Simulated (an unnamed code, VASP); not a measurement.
# SbAsPtSe2 in two plane-wave programs, part 2 of 2

Aim: how closely do two programs agree when they are given the same cell, functional and k mesh? Of the first pair: The structure shown is the start of the unnamed-code relaxation below; VASP solves that cell, so the two are compared at the walk's first step.

VASP 6.6.1 and the unnamed code.

So far: The starting structure; the unnamed code: relaxation, PBE with D3(BJ); VASP: single point, PBE with D3(BJ), start cell, pair 1.

### Step 4. Comparison

Known differences besides the potentials themselves: the unnamed code cuts the interaction across the vacuum, VASP repeats the sheet with a dipole correction (LDIPOL); the data sets hold 80 valence electrons in the unnamed code (on its PAW soft_1 files) and 32 in VASP; the cutoff is 420 eV in the unnamed code and 400 eV in VASP. Total energies have different zeros and are not compared.

Forces (eV/Å; atoms numbered as in POSCAR):

| atom | unnamed code x, y, z | VASP x, y, z |
| --- | --- | --- |
| Pt1 | 0.000, 0.000, 0.169 | 0.000, 0.000, 0.170 |
| Se2 | 0.000, 0.000, -0.370 | 0.000, 0.000, -0.368 |
| Se3 | 0.000, 0.000, 0.357 | 0.000, 0.000, 0.357 |
| As4 | 0.000, 0.000, -0.038 | 0.000, 0.000, 0.046 |
| Sb5 | 0.000, 0.000, -0.118 | 0.000, 0.000, -0.204 |

The forces differ by 31 meV/Å r.m.s., which is 20.7 % of the r.m.s. force of 0.150 eV/Å (both taken over all components). Where the cell holds vacuum, a pressure given here is an average over it and none of the material.

### Step 5. The unnamed code: relaxation, PBE with D3(BJ)

This run makes the geometry at which the two programs are then compared.

The structure compared here is the end of the unnamed-code relaxation.

This is the run of step 2 again, met here at its other cell.

### Step 6. VASP: single point, PBE with D3(BJ), relaxed cell, pair 2

The same cell, functional, mesh and smearing now go to VASP, with its own data sets.

Contents of INCAR:

```
SYSTEM = SbAsPtSe2
PREC = Accurate
ENCUT = 400
EDIFF = 1E-06
NELM = 120
ISMEAR = -1
SIGMA = 0.02
LREAL = .FALSE.
ALGO = Normal
GGA = PE
IVDW = 12
NBANDS = 22
LASPH = .TRUE.
LORBIT = 11
LWAVE = .FALSE.
LCHARG = .FALSE.
ISIF = 2
LDIPOL = .TRUE.
IDIPOL = 3
DIPOL = 0.5 0.5 0.494
LVHAR = .TRUE.
GGA_COMPAT = .FALSE.
EFERMI = MIDGAP
NELMDL = -8
KPAR = 2
```

Contents of POSCAR:

```
SbAsPtSe2
1.0
    3.8158649878      0.0000000000      0.0000000000
   -1.9079324939      3.3046360168      0.0000000000
    0.0000000000      0.0000000000     41.9000000000
Pt Se As Sb
1 2 1 1
Direct
    0.0000000000      0.0000000000      0.4526779993
    0.3333333333      0.6666666667      0.4825579953
    0.6666666667      0.3333333333      0.4219441764
    0.0000000000      0.0000000000      0.5741859989
    0.6666666667      0.3333333333      0.5385622311
```

Contents of KPOINTS:

```
Automatic mesh
0
Gamma
6 6 1
0 0 0
```

PAW data sets: Pt, Se, As and Sb (PBE family, release 64).

Started as:

```console
> mpirun -np 2 vasp_std
```

Numbers of over 12 decimals in the logs are rounded to 6 here.

Output:

```text
[... set-up lines as in an earlier step ...]
 entering main loop
       N       E                     dE             d eps       ncg     rms          rms(c)
DAV:   1     0.239796938192E+03    0.23980E+03   -0.83304E+03   308   0.826E+02
DAV:   2     0.106982053028E+02   -0.22910E+03   -0.22071E+03   490   0.166E+02
DAV:   3    -0.228261868688E+02   -0.33524E+02   -0.32478E+02   394   0.766E+01
DAV:   4    -0.237996707080E+02   -0.97348E+00   -0.96417E+00   390   0.154E+01
[...]
DAV:  26    -0.229100428178E+02   -0.23066E-05   -0.36416E-08   232   0.874E-04    0.378E-04
DAV:  27    -0.229100442671E+02   -0.14493E-05   -0.42494E-08   252   0.581E-04    0.222E-04
DAV:  28    -0.229100450303E+02   -0.76324E-06   -0.13019E-08   226   0.460E-04
   1 F= -.24723111E+02 E0= -.24723048E+02  d E =-.126120E-03
```

Parts of OUTCAR (step 6):

```text
 Edisp (eV)   -1.81307

  Total       0.01449     0.01449     0.03306    -0.00000     0.00000     0.00000
  in kB       0.04392     0.04392     0.10025    -0.00000     0.00000     0.00000
  external pressure =        0.06 kB  Pullay stress =        0.00 kB

 POSITION                                       TOTAL-FORCE (eV/Angst)
 -----------------------------------------------------------------------------------
      0.00000      0.00000     18.96721        -0.000000      0.000000      0.001802
     -0.00000      2.20309     20.21918         0.000000      0.000000      0.016599
      1.90793      1.10155     17.67946        -0.000000      0.000000     -0.001269
      0.00000      0.00000     24.05839         0.000000      0.000000      0.070006
      1.90793      1.10155     22.56576         0.000000     -0.000000     -0.087139
 -----------------------------------------------------------------------------------
    total drift:                                0.000000     -0.000000     -0.000053

  FREE ENERGIE OF THE ION-ELECTRON SYSTEM (eV)
  ---------------------------------------------------
  free  energy   TOTEN  =       -24.7231112942 eV

  energy  without entropy=      -24.7229851740  energy(sigma->0) =      -24.72304823

[... 1 part as in an earlier step ...]

[... 2 further parts left out ...]
[key lines of the parts left out:]
E-fermi :  -2.1456
```

### Step 7. Comparison

What differs besides the data sets and the points named for the pairs above, as far as they apply: the data sets hold 80 valence electrons in the unnamed code (on its PAW soft_1 files) and 32 in VASP. Total energies have different zeros and are not compared.

Compared:

| quantity | unnamed code | VASP | difference |
| --- | --- | --- | --- |
| gap on the k mesh (eV) | 0.224 | 0.219 | +0.004 |

Forces (eV/Å; atoms numbered as in POSCAR):

| atom | unnamed code x, y, z | VASP x, y, z |
| --- | --- | --- |
| Pt1 | 0.000, 0.000, 0.000 | 0.000, 0.000, 0.002 |
| Se2 | 0.000, 0.000, 0.000 | 0.000, 0.000, 0.017 |
| Se3 | 0.000, 0.000, 0.000 | 0.000, 0.000, -0.001 |
| As4 | 0.000, 0.000, 0.000 | 0.000, 0.000, 0.070 |
| Sb5 | 0.000, 0.000, 0.000 | 0.000, 0.000, -0.087 |

The forces differ by 29 meV/Å r.m.s., where the r.m.s. force is 0.000 eV/Å in the unnamed code and 0.029 eV/Å in VASP: the atoms lie near their places of rest in the unnamed code, so a percentage would say little (all taken over all components). A gap on the mesh is an upper bound, since the band edges may lie between its points; neither run holds spin-orbit coupling, which can move the band edges of a compound of Pt. Where the cell holds vacuum, a pressure given here is an average over it and none of the material.

### Step 8. Summary of results

| Item | Value |
| --- | --- |
| r.m.s. force difference (single point, PBE with D3(BJ), start cell, pair 1) | 31 meV/Å |
| r.m.s. force difference (single point, PBE with D3(BJ), relaxed cell, pair 2) | 29 meV/Å |

**Reading.** The r.m.s. force difference is 31 meV/Å (single point, PBE with D3(BJ), start cell, pair 1), beyond the 12 meV/Å picked in this series as the mark of a large difference. The data sets hold unlike numbers of valence electrons (80 in the unnamed code and 32 in VASP), so part of the differences may come from the potentials. What causes the difference of the single point, PBE with D3(BJ), start cell, pair 1 pair stays open here. What causes the difference of the single point, PBE with D3(BJ), relaxed cell, pair 2 pair stays open here. How closely two codes agree says nothing of how well the functional describes the real material.

[Lines on the potential files, build, host, timing and source positions are cut from VASP's logs without a mark.]

[Logs are printed without paths, hosts, clocks, repeated set-up lines and the standing remarks that a program may print on its own settings, such as how far it seeks lower states.]

[Hosts, paths, dates, database ids (printed as entryN), source tags and the programs' standing remarks are cut or masked in the printed files.]

[VASP runs that did not converge can be left out without a line of their own.]
